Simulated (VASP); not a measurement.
These are LDA (Ceperley-Alder, Perdew-Zunger), VASP's LDA PAW potentials (set 64) (plane waves; VASP 6.6.1) values and carry that method's errors.

The input files of a VASP run:

KPOINTS:
```
k-points along high-symmetry lines
15
Line-mode
Reciprocal
  0.000000   0.000000   0.000000 ! GAMMA
  0.000000   0.500000   0.000000 ! X

  0.000000   0.500000   0.000000 ! X
  0.500000   0.500000   0.000000 ! M

  0.500000   0.500000   0.000000 ! M
  0.000000   0.000000   0.000000 ! GAMMA

  0.000000   0.000000   0.000000 ! GAMMA
  0.500000   0.500000   0.500000 ! R

  0.500000   0.500000   0.500000 ! R
  0.000000   0.500000   0.000000 ! X

  0.500000   0.500000   0.500000 ! R
  0.500000   0.500000   0.000000 ! M
```

POSCAR:
```
Nb3Si
5.024490
  1.0000000179   0.0000000000   0.0000000000
  0.0000000000   1.0000000179   0.0000000000
  0.0000000000   0.0000000000   1.0000000179
Nb Si
6 2
Cart
  0.0000000000   0.5000000089   0.7500000134
  0.0000000000   0.5000000089   0.2500000045
  0.7500000134   0.0000000000   0.5000000089
  0.2500000045   0.0000000000   0.5000000089
  0.5000000089   0.7500000134   0.0000000000
  0.5000000089   0.2500000045   0.0000000000
  0.5000000089   0.5000000089   0.5000000089
  0.0000000000   0.0000000000   0.0000000000
```

### INCAR
```
# general
SYSTEM   =  Nb3Si
PREC     =  Accurate
ENCUT    =  400
LREAL    =  .FALSE.
LASPH    =  .TRUE.
ICHARG   =  11

# electronic loop
EDIFF    =  1E-7
NELM     =  100
ALGO     =  Normal
LMAXMIX  =  4

# smearing
ISMEAR   =  0
SIGMA    =  0.05

# output
LWAVE    =  .FALSE.
LCHARG   =  .FALSE.
LORBIT   =  11
```

POTCAR, in this order: Nb_sv Si (LDA.64 set). Program: vasp_std. Read from the step before: CHGCAR.

Output

**OSZICAR**
```
       N       E                     dE             d eps       ncg     rms          rms(c)
DAV:   1     0.100506244859E+04    0.10051E+04   -0.41544E+04  9300   0.146E+03
DAV:   2     0.139693505521E+02   -0.99109E+03   -0.97463E+03 11084   0.676E+02
DAV:   3    -0.745394288115E+02   -0.88509E+02   -0.86504E+02 15480   0.140E+02
DAV:   4    -0.820235753174E+02   -0.74841E+01   -0.73221E+01 16320   0.399E+01
DAV:   5    -0.825203529355E+02   -0.49678E+00   -0.49132E+00 16856   0.113E+01
DAV:   6    -0.825463833664E+02   -0.26030E-01   -0.25775E-01 16984   0.211E+00
DAV:   7    -0.825483409589E+02   -0.19576E-02   -0.19432E-02 16576   0.480E-01
DAV:   8    -0.825485334525E+02   -0.19249E-03   -0.19145E-03 16656   0.115E-01
DAV:   9    -0.825485540518E+02   -0.20599E-04   -0.20514E-04 13000   0.344E-02
DAV:  10    -0.825485565031E+02   -0.24513E-05   -0.24415E-05 11224   0.989E-03
DAV:  11    -0.825485568070E+02   -0.30394E-06   -0.30399E-06  9424   0.370E-03
DAV:  12    -0.825485568474E+02   -0.40392E-07   -0.39491E-07  8168   0.149E-03
   1 F= -.82548557E+02 E0= -.82543566E+02  d E =-.998193E-02
```

### OUTCAR
```
 val. band max:       11.8364370828   @ k =   0.4286   0.5000   0.0000

 cond. band min:      11.8384716773   @ k =   0.0000   0.2500   0.0000



 k-point     1 :       0.0000    0.0000    0.0000
  band No.  band energies     occupation
      1     -42.3548      2.00000
      2     -42.2135      2.00000
      3     -42.2135      2.00000
      4     -41.8373      2.00000
      5     -41.8373      2.00000
      6     -41.8373      2.00000
      7     -19.9089      2.00000
      8     -19.9089      2.00000
      9     -19.6706      2.00000
     10     -18.7970      2.00000
     11     -18.7970      2.00000
     12     -18.7970      2.00000
     13     -18.2103      2.00000
     14     -18.2103      2.00000
     15     -18.2103      2.00000
     16     -18.1668      2.00000
     17     -18.1668      2.00000
     18     -18.1668      2.00000
     19     -18.0214      2.00000
     20     -18.0214      2.00000
     21     -18.0214      2.00000
     22     -17.2219      2.00000
     23     -17.2219      2.00000
     24     -17.2219      2.00000
     25       2.4091      2.00000
     26       3.8317      2.00000
     27       7.7079      2.00000
     28       7.7079      2.00000
     29       7.7079      2.00000
     30       8.1092      2.00000
     31       8.1092      2.00000
     32       8.1092      2.00000
     33       8.6532      2.00000
     34       8.6532      2.00000
     35       9.1690      2.00000
     36      10.0389      2.00000
     37      10.0389      2.00000
     38      10.0389      2.00000
     39      10.2805      2.00000
     40      11.0684      2.00000
     41      11.0684      2.00000
     42      11.0684      2.00000
     43      11.7392      1.99471
     44      11.7392      1.99471
     45      14.1605      0.00000
     46      14.7941      0.00000
     47      14.7943      0.00000
     48      14.7979      0.00000
     49      15.8132      0.00000
     50      15.9566      0.00000
     51      16.0752      0.00000

...
```

The density is held fixed in this step, so its total energy and stress have no physical meaning.

The structure comes from a computed database's Nb3Si entry (Pm-3n); how it stands against other phases isn't given here. It was relaxed first, which changed the volume by -6 %.
